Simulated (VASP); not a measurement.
VASP runs on C (diamond) share one base input (PBE GGA, plane waves, VASP's PBE PAW potentials (set 64)) and change the settings named in each case.

### KPOINTS
```
kpoints
0
gamma
 11 11 11
```

INCAR:
```
GGA=PE
LWAVE=.False.
PREC=Accurate
LASPH=.True.   # aspherical one-centre terms
LREAL=.False.   # projection in real space or not
SYSTEM=C
ALGO=Normal
ENCUT=520
LCHARG=.False.
ISIF=2
SIGMA=0.05   # width (eV)
NELM=100   # most electronic steps
EDIFF=1E-6   # SCF stop (eV)
ISMEAR=0
```

POSCAR:
```
C
1
    0.0000000000     1.7791000000     1.7686780000
    1.7594910000     0.0000000000     1.7686780000
    1.7594910000     1.7791000000     0.0000000000
C
2
Direct
  0.0000000000   0.0000000000   0.0000000000
  0.2365770000   0.2634230000   0.2634230000
```

POTCAR, in this order: C (PBE.64 set). Program: vasp_std.

```tsv
change	E(σ→0) (eV/atom)	pressure (GPa)	largest force (eV/Å)
base run	-9.0628	14.47	1.845
ENCUT = 800, POTCAR C_h (PBE.64 set)	-9.0755	…	…
POTCAR C_s (PBE.64 set)	-9.0510	…	…
ENCUT = 800	-9.0704	13.75	1.839
```

**Question.** What belongs in the gaps?

**Answer.** 
- ENCUT = 800, POTCAR C_h (PBE.64 set), pressure (GPa): 11.50
- ENCUT = 800, POTCAR C_h (PBE.64 set), largest force (eV/Å): 1.833
- POTCAR C_s (PBE.64 set), pressure (GPa): 15.36
- POTCAR C_s (PBE.64 set), largest force (eV/Å): 1.853

Energies of different potentials or functionals have different zeros.  The base run's pressure lies +0.72 GPa from that at 800 eV, a difference from the cutoff alone.

Left out are runs that ran out of time, are held back, or changed the cell or the kind of run, fixed moments of cells without a moment, rows past the twelfth, gaps on odd meshes, pressures of charged cells and columns that move by less than the noise.

The compound is C in the diamond structure. The cell was not relaxed at this level, it is distorted from the ideal structure.
